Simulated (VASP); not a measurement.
# PmN (Fm-3m) in VASP: single point with LDA+U

Aim: the single point of PmN with LDA+U.

All numbers are computed with VASP 6.6.1; they aren't measurements. Logs are shortened: lines on timing, memory, paths and dates and some standing lists are left out, and cuts for length are marked.

### Step 1. The cell of the first run

It takes space group Fm-3m (No. 225, cubic). Conventional cell: a = 5.094 Å, b = 5.094 Å, c = 5.094 Å, α = 90.00°, β = 90.00°, γ = 90.00°. Within 3.4 Å of Pm (site symmetry m-3m) lie 6 N at 2.55 Å. N (site symmetry m-3m) has 6 Pm at 2.55 Å within 3.4 Å.

### Step 2. Single point, LDA+U

Input file INCAR:

```
SYSTEM = PmN
  PREC = Accurate
  ENCUT = 600
  EDIFF = 1E-6
  ISMEAR = 0
  SIGMA = 0.05
  LREAL = .FALSE.
  LASPH = .TRUE.
  NELM = 200
  ALGO = Normal
  ISIF = 2
  LWAVE = .FALSE.
  LCHARG = .TRUE.
  LMAXMIX = 6
  LDAU = .TRUE.
  LDAUTYPE = 2
  LDAUL = 3 -1
  LDAUU = 2 0
  LDAUJ = 0 0
  LDAUPRINT = 1
  GGA = CA
  LELF = .TRUE.
  LVHAR = .TRUE.
  NBANDS = 17
  GGA_COMPAT = .FALSE.
```

Input file KPOINTS:

```
regular mesh
0
G
  6 6 6
  0 0 0
```

Input file POSCAR:

```
PmN
1.0
    0.0000000000      2.5467554600      2.5467554600
    2.5467554600      0.0000000000      2.5467554600
    2.5467554600      2.5467554600      0.0000000000
Pm N
1 1
Direct
    0.5000000000      0.5000000000      0.5000000000
    0.0000000000      0.0000000000      0.0000000000
```

Potentials or basis: VASP PAW PBE potentials, release 64 (Pm, N).

Started as:

```bash
$ cat potpaw_PBE.64/Pm/POTCAR potpaw_PBE.64/N/POTCAR > POTCAR
$ mpirun -np 1 vasp_std > vasp.out
```

OUTCAR:

```text
SYSTEM = PmN
   PREC = Accurate
   ENCUT = 600
   EDIFF = 1E-6
   ISMEAR = 0
   LREAL = .FALSE.
   LASPH = .TRUE.
   NELM = 200
   ISIF = 2
   GGA = CA

 ion  position               nearest neighbor table
   1  0.500  0.500  0.500-   2 2.55   2 2.55   2 2.55   2 2.55   2 2.55   2 2.55
   2  0.000  0.000  0.000-   1 2.55   1 2.55   1 2.55   1 2.55   1 2.55   1 2.55

  LATTYP: Found a face centered cubic cell.
 ALAT       =     5.0935109200

  Lattice vectors:

 A1 = (   0.0000000000,   2.5467554600,   2.5467554600)
 A2 = (   2.5467554600,   0.0000000000,   2.5467554600)
 A3 = (   2.5467554600,   2.5467554600,   0.0000000000)

Analysis of symmetry for initial positions (statically):
=====================================================================
 Subroutine PRICEL returns:
 Original cell was already a primitive cell.

 Routine SETGRP: Setting up the symmetry group for a
 face centered cubic supercell.

 Subroutine GETGRP returns: Found 48 space group operations
 (whereof 48 operations were pure point group operations)
 out of a pool of 48 trial point group operations.

The static configuration has the point symmetry O_h .

Analysis of symmetry for dynamics (positions and initial velocities):
=====================================================================
 Subroutine PRICEL returns:
 Original cell was already a primitive cell.

 Routine SETGRP: Setting up the symmetry group for a
 face centered cubic supercell.

 Subroutine GETGRP returns: Found 48 space group operations
 (whereof 48 operations were pure point group operations)
 out of a pool of 48 trial point group operations.

The dynamic configuration has the point symmetry O_h .
[... 163 lines left out ...]
  o =  0.0374  v =  0.0000  0.0000  0.0000  0.0000  0.0000  0.0000  0.0000 -0.7906  0.0000 -0.6124  0.0000  0.0000 -0.0000 -0.0000      0.0000  0.0000  0.0000  0.0000  0.0000  0.0000  0.0000  0.0000  0.0000  0.0000  0.0000  0.0000  0.0000  0.0000
  o =  0.0374  v = -0.7906  0.0000 -0.6124  0.0000  0.0000 -0.0000 -0.0000  0.0000  0.0000  0.0000  0.0000  0.0000  0.0000  0.0000      0.0000  0.0000  0.0000  0.0000  0.0000  0.0000  0.0000  0.0000  0.0000  0.0000  0.0000  0.0000  0.0000  0.0000
  o =  0.0374  v =  0.0000 -0.0000  0.0000 -0.0127  0.6123  0.0000 -0.7905  0.0000  0.0000  0.0000  0.0000  0.0000  0.0000  0.0000      0.0000  0.0000  0.0000  0.0000  0.0000  0.0000  0.0000  0.0000  0.0000  0.0000  0.0000  0.0000  0.0000  0.0000
  o =  0.0374  v =  0.0000  0.0000  0.0000  0.0000  0.0000  0.0000  0.0000  0.0000 -0.0000  0.0000 -0.0127  0.6123  0.0000 -0.7905      0.0000  0.0000  0.0000  0.0000  0.0000  0.0000  0.0000  0.0000  0.0000  0.0000  0.0000  0.0000  0.0000  0.0000
  o =  0.6408  v =  0.0000  0.0000  0.0000  0.0000  0.0000  0.0000  0.0000  0.0000 -0.0000 -0.0000  0.0000  0.0633  0.9968  0.0490      0.0000  0.0000  0.0000  0.0000  0.0000  0.0000  0.0000  0.0000  0.0000  0.0000  0.0000  0.0000  0.0000  0.0000
  o =  0.6408  v =  0.0000 -0.0000 -0.0000  0.0000  0.0633  0.9968  0.0490  0.0000  0.0000  0.0000  0.0000  0.0000  0.0000  0.0000      0.0000  0.0000  0.0000  0.0000  0.0000  0.0000  0.0000  0.0000  0.0000  0.0000  0.0000  0.0000  0.0000  0.0000
  o =  0.6408  v =  0.0000  0.0000  0.0000  0.0000  0.0000  0.0000  0.0000  0.0000 -0.0000  0.0000  0.0000  0.7880 -0.0800  0.6104      0.0000  0.0000  0.0000  0.0000  0.0000  0.0000  0.0000  0.0000  0.0000  0.0000  0.0000  0.0000  0.0000  0.0000
  o =  0.6408  v =  0.0000 -0.0000  0.0000  0.0000  0.7880 -0.0800  0.6104  0.0000  0.0000  0.0000  0.0000  0.0000  0.0000  0.0000      0.0000  0.0000  0.0000  0.0000  0.0000  0.0000  0.0000  0.0000  0.0000  0.0000  0.0000  0.0000  0.0000  0.0000
  o =  0.6408  v =  0.0000  0.0000  0.0000  0.0000  0.0000  0.0000  0.0000  0.6124  0.0000 -0.7906  0.0000  0.0000 -0.0000 -0.0000      0.0000  0.0000  0.0000  0.0000  0.0000  0.0000  0.0000  0.0000  0.0000  0.0000  0.0000  0.0000  0.0000  0.0000
  o =  0.6408  v =  0.6124  0.0000 -0.7906  0.0000  0.0000 -0.0000 -0.0000  0.0000  0.0000  0.0000  0.0000  0.0000  0.0000  0.0000      0.0000  0.0000  0.0000  0.0000  0.0000  0.0000  0.0000  0.0000  0.0000  0.0000  0.0000  0.0000  0.0000  0.0000

 number of electron      19.9999998 magnetization

 Free energy of the ion-electron system (eV)
  ---------------------------------------------------
  ext. energy  EPLUGINS =         0.00000000
  ---------------------------------------------------
  free energy    TOTEN  =       -15.42272981 eV

  energy without entropy =      -15.41370784  energy(sigma->0) =      -15.41821883

 E-fermi :   6.6148     XC(G=0): -11.7243

 val. band max:        6.6098851098   @ k =   0.1667   0.1667   0.0000
 cond. band min:       6.6530037979   @ k =  -0.1667   0.1667   0.0000
 fundamental gap:      0.0431186880
 Fermi energy:         6.6148419443

 k-point     1 :       0.0000    0.0000    0.0000
  band No.  band energies     occupation
      1     -30.9236      2.00000
      2     -10.8777      2.00000
      3     -10.8777      2.00000
      4     -10.8777      2.00000
      5      -6.0986      2.00000
      6       5.3485      2.00000
[... 297 lines left out ...]
      4     -11.4909      2.00000
      5      -5.5003      2.00000
      6       4.2958      2.00000
[... 9 lines left out ...]
     16       8.9790      0.00000
     17      11.9231      0.00000

------------------------ aborting loop because EDIFF is reached ----------------------------------------

  FORCE on cell =-STRESS in cart. coord.  units (eV):
  Direction    XX          YY          ZZ          XY          YZ          ZX
  --------------------------------------------------------------------------------------
  -------------------------------------------------------------------------------------
  Total       -3.1611710     -3.1611710     -3.1611710     -0.0000000     -0.0000000     -0.0000000
  in kB     -153.3087137   -153.3087137   -153.3087137     -0.0000000     -0.0000000     -0.0000000
  external PRESSURE =    -153.3087137 kB  Pullay stress =       0.0000000 kB

 VOLUME and BASIS-vectors are now :
 -----------------------------------------------------------------------------
  energy-cutoff  :      600.00
  volume of cell :       33.04
      direct lattice vectors                 reciprocal lattice vectors
     0.000000000  2.546755460  2.546755460    -0.196328233  0.196328233  0.196328233
     2.546755460  0.000000000  2.546755460     0.196328233 -0.196328233  0.196328233
     2.546755460  2.546755460  0.000000000     0.196328233  0.196328233 -0.196328233

 POSITION                                       TOTAL-FORCE (eV/Angst)
 -----------------------------------------------------------------------------------
      2.54676      2.54676      2.54676         0.000000     -0.000000      0.000000
      0.00000      0.00000      0.00000        -0.000000      0.000000     -0.000000
 -----------------------------------------------------------------------------------
    total drift:                                0.000000     -0.000000      0.000000

  FREE ENERGIE OF THE ION-ELECTRON SYSTEM (eV)
  ---------------------------------------------------
  free  energy   TOTEN  =       -15.4227298105 eV

  energy  without entropy=      -15.4137078399  energy(sigma->0) =      -15.41821883
```

stdout:

```text
POSCAR found type information on POSCAR PmN
 POSCAR found :  2 types and       2 ions
 scaLAPACK will be used
 -----------------------------------------------------------------------------
|                                                                             |
|                                                                             |
|     You enforced a specific xc type in the INCAR file but a different       |
|     I HOPE YOU KNOW WHAT YOU ARE DOING!                                     |
|                                                                             |
 -----------------------------------------------------------------------------

 LDA part: xc-table for (Slater(with rela. corr.)+CA(PZ))
 , standard interpolation
 POSCAR, INCAR and KPOINTS ok, starting setup
 FFT: planning ... GRIDC
 FFT: planning ... GRID_SOFT
 FFT: planning ... GRID
 WAVECAR not read
 entering main loop
```

It took 27 s on 1 thread of Intel Xeon 8481C, shared host; peak memory 0.16 GiB.

What came out:

| Property | Result |
| --- | --- |
| Free energy | -15.4227 eV |
| Pressure | -15.3 GPa |
| Band gap on the k mesh | zero (bands 10 and 11 overlap by 0.05 eV) |

Levels at points of the mesh, in eV from the Fermi level:
```
           k point  band 6  band 7  band 8  band 9  band 10  band 11  band 12  band 13  band 14  band 15
(0.00, 0.00, 0.00)   -1.27   -1.27   -1.27    0.04     0.04     0.04     0.83     1.86     1.86     1.86
(0.50, 0.00, 0.00)   -4.06   -2.70   -2.70   -0.21    -0.21     0.05     0.77     0.94     0.94     1.21
(0.50, 0.50, 0.00)   -1.24   -1.24   -1.06   -0.33    -0.20     0.22     0.22     0.84     1.26     1.42
```

Eigenvalues of the final occupation matrices:
```
    site  spin  trace                         eigenvalues
site 1 f     1   2.04  0.00 0.04 0.04 0.04 0.64 0.64 0.64
site 1 f     2   2.04  0.00 0.04 0.04 0.04 0.64 0.64 0.64
```

Caveat: the cell stands under tension; the PAW data sets were made with another functional, which shifts forces and pressure a little; spin-orbit coupling is left out, which moves the levels of the heavy elements; U without spin polarisation on a metal has little footing. Spin polarisation is off, so any magnetic state and its effect on volume and gap are missing.

The gap in the log of VASP goes by the Fermi energy; the results here count the filled bands.